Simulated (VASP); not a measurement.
# YbTl (P4mm) in VASP: notebook

The runs below take YbTl through single point, with PBEsol.

Program: VASP 6.6.1. These are calculated values, not measurements. Logs are shortened: lines on timing, memory, paths and dates and some standing lists are left out, and cuts for length are marked.

## Step 1: The cell of the first run

The structure is tetragonal, space group P4mm (No. 99). The conventional cell has a = 3.762 Å, b = 3.762 Å, c = 3.849 Å, α = 90.00°, β = 90.00°, γ = 90.00°. Yb (site symmetry 4mm) has 8 Tl at 3.12 to 3.47 Å and 6 Yb at 3.76 to 3.85 Å within 4.1 Å. Within 4.1 Å of Tl (site symmetry 4mm) lie 8 Yb at 3.12 to 3.47 Å and 6 Tl at 3.76 to 3.85 Å.

## Step 2: Single point, PBEsol (atoms displaced along a vibrational mode, the cell strained)

Input file INCAR:

```
SYSTEM = YbTl
PREC = Accurate ; ENCUT = 520
EDIFF = 1E-6 ; ISMEAR = 0
SIGMA = 0.15 ; LREAL = .FALSE.
LASPH = .TRUE. ; NELM = 100
ALGO = Fast ; ISIF = 2
LWAVE = .FALSE. ; LCHARG = .FALSE.
GGA = PS ; NBANDS = 26
```

Input file KPOINTS:

```
Automatic mesh
0
G
  12 12 12
  0 0 0
```

Input file POSCAR:

```
YbTl
1.0
    3.8492762808      0.0000000000      0.0000000000
    0.0000000000      3.7616302949      0.0000000000
    0.0000000000      0.0000000000      3.7616302949
Yb Tl
1 1
Direct
   -0.0419498961      0.0000000000      0.0000000000
    0.5355191728      0.5000000000      0.5000000000
```

Potentials or basis: VASP PAW PBE potentials, release 64 (Yb, Tl_d).

Command:

```bash
$ cat potpaw_PBE.64/Yb/POTCAR potpaw_PBE.64/Tl_d/POTCAR > POTCAR
$ mpirun -np 1 vasp_std > vasp.out
```

OUTCAR:

```text
SYSTEM = YbTl
   PREC = Accurate
   ENCUT = 520
   EDIFF = 1E-6
   ISMEAR = 0
   LREAL = .FALSE.
   LASPH = .TRUE.
   NELM = 100
   ISIF = 2
   GGA = PS

 ion  position               nearest neighbor table
   1  0.958  0.000  0.000-   2 3.12   2 3.12   2 3.12   2 3.12   2 3.47   2 3.47   2 3.47   2 3.47

   2  0.536  0.500  0.500-   1 3.12   1 3.12   1 3.12   1 3.12   1 3.47   1 3.47   1 3.47   1 3.47

  LATTYP: Found a simple tetragonal cell.
 ALAT       =     3.7616302949
 C/A-ratio  =     1.0233000000

  Lattice vectors:

 A1 = (   0.0000000000,   3.7616302949,   0.0000000000)
 A2 = (   0.0000000000,   0.0000000000,   3.7616302949)
 A3 = (   3.8492762808,   0.0000000000,   0.0000000000)

Analysis of symmetry for initial positions (statically):
=====================================================================
 Subroutine PRICEL returns:
 Original cell was already a primitive cell.

 Routine SETGRP: Setting up the symmetry group for a
 simple tetragonal supercell.

 Subroutine GETGRP returns: Found  8 space group operations
 (whereof  8 operations were pure point group operations)
 out of a pool of 16 trial point group operations.

The static configuration has the point symmetry C_4v.

Analysis of symmetry for dynamics (positions and initial velocities):
=====================================================================
 Subroutine PRICEL returns:
 Original cell was already a primitive cell.

 Routine SETGRP: Setting up the symmetry group for a
 simple tetragonal supercell.

 Subroutine GETGRP returns: Found  8 space group operations
 (whereof  8 operations were pure point group operations)
 out of a pool of 16 trial point group operations.

The dynamic configuration has the point symmetry C_4v.

 Subroutine INISYM returns: Found  8 space group operations
 (whereof  8 operations are pure point group operations),
 and found     1 'primitive' translations

----------------------------------------------------------------------------------------

                                     Primitive cell

  volume of cell :      54.4667

  direct lattice vectors                    reciprocal lattice vectors
     3.849276281  0.000000000  0.000000000     0.259789095  0.000000000  0.000000000
     0.000000000  3.761630295  0.000000000     0.000000000  0.265842181  0.000000000
     0.000000000  0.000000000  3.761630295     0.000000000  0.000000000  0.265842181

  length of vectors
     3.849276281  3.761630295  3.761630295     0.259789095  0.265842181  0.265842181

[... 79 lines left out ...]
   NELM   =    100;   NELMIN=  2; NELMDL= -5     # of ELM steps
   EDIFF  = 0.1E-05   stopping-criterion for ELM
   LREAL  =      F    real-space projection
   EDIFFG = 0.1E-04   stopping-criterion for IOM
   NSW    =      0    number of steps for IOM
   IBRION =     -1    ionic relax: 0-MD 1-quasi-New 2-CG
   NFREE  =      0    steps in history (QN), initial steepest desc. (CG)
   ISIF   =      2    stress and relaxation
   ISYM   =      2    0-nonsym 1-usesym 2-fastsym
   POTIM  = 0.5000    time-step for ionic-motion
   TEBEG  =    0.0;   TEEND  =   0.0 temperature during run
   PSTRESS=    0.0 pullay stress
   NELECT =      37.0000    total number of electrons
   NUPDOWN=      -1.0000    fix difference up-down
   EMIN   =  10.00;   EMAX   =-10.00  energy-range for DOS
   EFERMI =   0.00;   METHOD = LEGACY
   ISMEAR =     0;   SIGMA  =   0.15  broadening in eV -4-tet -1-fermi 0-gaus
   EFERMI_NEDOS =   21; number of points for ismear=-14 and -15
   IALGO  =     68    algorithm
   IMIX   =      4    mixing-type and parameters
     AMIX     =   0.40;   BMIX     =  1.00
     AMIX_MAG =   1.60;   BMIX_MAG =  1.00
  volume/ion in A,a.u.               =      27.23       183.78
  Fermi-wavevector in a.u.,A,eV,Ry     =   1.439124  2.719551 28.178737  2.071079
  Thomas-Fermi vector in A             =   2.558015
   LORBIT       =      0    0 simple, 1 ext, 2 COOP (PROOUT), +10 PAW based schemes
   GGA     = PS    functional components
   LHFCALC =     F    Hartree Fock is set to
   AEXX    =    0.0000 exact exchange contribution
   IVDW    =     0    specifies the selected vdW correction
   LEPSILON=     F    determine dielectric tensor
   LRPA    =     F    only Hartree local field effects (RPA)
 non-spin polarized calculation
 RMM-DIIS sequential band-by-band and
 Gauss-broadening in eV      SIGMA  =   0.15
  energy-cutoff  :      520.00
  volume of cell :       54.47
 maximum number of plane-waves:      1488
 NGX is ok and might be reduce to    30
   NGX = 15   NGY = 13   NGZ = 13

 number of electron      37.0000018 magnetization

 Free energy of the ion-electron system (eV)
  ---------------------------------------------------
  ext. energy  EPLUGINS =         0.00000000
  ---------------------------------------------------
  free energy    TOTEN  =        -7.39730342 eV

  energy without entropy =       -7.37620209  energy(sigma->0) =       -7.38675276

 E-fermi :   4.7310     XC(G=0): -10.7331

 val. band max:        4.7267862606   @ k =   0.0833   0.1667   0.0000
 cond. band min:       4.7364573147   @ k =   0.0000   0.1667   0.0833
 fundamental gap:      0.0096710541
 Fermi energy:         4.7310460538

 k-point     1 :       0.0000    0.0000    0.0000
  band No.  band energies     occupation
      1     -46.9445      2.00000
      2     -19.2417      2.00000
      3     -19.2371      2.00000
      4     -19.2371      2.00000
      5      -6.9180      2.00000
      6      -6.8769      2.00000
[... 685 lines left out ...]
     25      12.4063      0.00000
     26      13.5755      0.00000

 [... further k-points ...]

------------------------ aborting loop because EDIFF is reached ----------------------------------------

  FORCE on cell =-STRESS in cart. coord.  units (eV):
  Direction    XX          YY          ZZ          XY          YZ          ZX
  --------------------------------------------------------------------------------------
  -------------------------------------------------------------------------------------
  Total       -0.3668565      0.1093037      0.1093037      0.0000000      0.0000000      0.0000000
  in kB      -10.7913427      3.2152447      3.2152447      0.0000000      0.0000000      0.0000000
  external PRESSURE =      -1.4536177 kB  Pullay stress =       0.0000000 kB

 VOLUME and BASIS-vectors are now :
 -----------------------------------------------------------------------------
  energy-cutoff  :      520.00
  volume of cell :       54.47
      direct lattice vectors                 reciprocal lattice vectors
     3.849276281  0.000000000  0.000000000     0.259789095  0.000000000  0.000000000
     0.000000000  3.761630295  0.000000000     0.000000000  0.265842181  0.000000000
     0.000000000  0.000000000  3.761630295     0.000000000  0.000000000  0.265842181

 POSITION                                       TOTAL-FORCE (eV/Angst)
 -----------------------------------------------------------------------------------
      3.68780      0.00000      0.00000         0.706530      0.000000      0.000000
      2.06136      1.88082      1.88082        -0.706530      0.000000     -0.000000
 -----------------------------------------------------------------------------------
    total drift:                                0.000093     -0.000000      0.000001

  FREE ENERGIE OF THE ION-ELECTRON SYSTEM (eV)
  ---------------------------------------------------
  free  energy   TOTEN  =        -7.3973034233 eV

  energy  without entropy=       -7.3762020908  energy(sigma->0) =       -7.38675276
```

OSZICAR:

```text
N       E                     dE             d eps       ncg     rms          rms(c)
DAV:   1     0.221873105006E+03    0.22187E+03   -0.14367E+04 14596   0.915E+03
DAV:   2     0.196260847264E+02   -0.20225E+03   -0.19500E+03 13706   0.789E+02
DAV:   3    -0.401815309914E+01   -0.23644E+02   -0.23168E+02 14732   0.146E+02
[... 29 lines left out ...]
RMM:  33    -0.739729836875E+01   -0.23225E-05   -0.21436E-05 14530   0.117E-01    0.493E-02
RMM:  34    -0.739730008502E+01   -0.17163E-05   -0.15551E-05 14578   0.105E-01    0.300E-02
RMM:  35    -0.739730150020E+01   -0.14152E-05   -0.12670E-05 14622   0.921E-02    0.136E-02
RMM:  36    -0.739730257360E+01   -0.10734E-05   -0.95291E-06 14685   0.825E-02    0.607E-03
RMM:  37    -0.739730342329E+01   -0.84969E-06   -0.78573E-06 14565   0.725E-02
   1 F= -.73973034E+01 E0= -.73867528E+01  d E =-.211013E-01
```

Run time: 7.7 min. Hardware: 1 thread of AMD EPYC 9R45 (Zen 5), shared host; peak memory 0.38 GiB.

What came out:

| Quantity | Value |
| --- | --- |
| Free energy | -7.3973 eV |
| Pressure | -0.1 GPa |
| Largest force | 0.707 eV/Å |
| Band gap on the k mesh | zero (an odd number of electrons rules out a gap without spin polarisation) |

Forces in eV/Å, atoms in the order of the input:
```
Yb   0.707  0.000  0.000
Tl  -0.707  0.000  0.000
```

Caveat: the cell differs from its parent crystal (atoms displaced along a vibrational mode, the cell strained); the PAW data sets were made with another functional, which shifts forces and pressure a little; spin-orbit coupling is left out, which moves the levels of the heavy elements.

## Step 3: Single point, PBEsol (atoms displaced along a vibrational mode, the cell strained)

Input file INCAR:

```
SYSTEM = YbTl
ALGO = Fast
EDIFF = 1E-7
ENCUT = 520
GGA = PS
ISIF = 2
ISMEAR = 0
LASPH = .TRUE.
LCHARG = .FALSE.
LREAL = .FALSE.
LWAVE = .FALSE.
NBANDS = 26
NELM = 100
PREC = Accurate
SIGMA = 0.15
```

Input file KPOINTS:

```
k-points
0
G
  12 12 12
  0 0 0
```

Input file POSCAR:

```
YbTl
1.0
    4.0249444155      0.0000000000      0.0000000000
    0.0000000000      3.7616302949      0.0000000000
    0.0000000000      0.0000000000      3.7616302949
Yb Tl
1 1
Direct
   -0.0279665974      0.0000000000      0.0000000000
    0.5236794485      0.5000000000      0.5000000000
```

Potentials or basis: VASP PAW PBE potentials, release 64 (Yb, Tl_d).

Command:

```bash
$ cat potpaw_PBE.64/Yb/POTCAR potpaw_PBE.64/Tl_d/POTCAR > POTCAR
$ mpirun -np 1 vasp_std > vasp.out
```

Wall time 9.8 min (1 thread of AMD EPYC 9R45 (Zen 5), shared host); peak memory 0.4 GiB.

It converged, with:

| Property | Result |
| --- | --- |
| Free energy | -7.4213 eV |
| Pressure | -2.4 GPa |
| Largest force | 0.429 eV/Å |
| Band gap on the k mesh | zero (an odd number of electrons rules out a gap without spin polarisation) |

Forces in eV/Å, atoms in the order of the input:
```
Yb   0.429  0.000  0.000
Tl  -0.429  0.000  0.000
```

Stress tensor (GPa, compression positive):
```
-3.39  0.00  0.00
 0.00 -1.94  0.00
 0.00  0.00 -1.94
```

Levels at points of the mesh, in eV from the Fermi level:
| k point | band 17 | band 18 | band 19 | band 20 | band 21 | band 22 |
| --- | --- | --- | --- | --- | --- | --- |
| (0.00, 0.00, 0.00) | -0.37 | 0.80 | 1.26 | 2.68 | 3.55 | 3.55 |
| (0.50, 0.00, 0.00) | -0.32 | -0.32 | 1.33 | 1.84 | 1.84 | 5.18 |
| (0.00, 0.50, 0.00) | -0.32 | -0.31 | 1.33 | 1.42 | 1.90 | 4.97 |
| (0.50, 0.50, 0.00) | -0.31 | -0.30 | -0.29 | 0.18 | 3.61 | 4.04 |
| (0.00, 0.50, 0.50) | -0.31 | -0.25 | -0.25 | 0.55 | 3.32 | 3.32 |
| (0.50, 0.50, 0.50) | -0.34 | -0.34 | -0.33 | -0.27 | 4.12 | 4.12 |

Caveat: the cell differs from its parent crystal (atoms displaced along a vibrational mode, the cell strained); the PAW data sets were made with another functional, which shifts forces and pressure a little; spin-orbit coupling is left out, which moves the levels of the heavy elements.
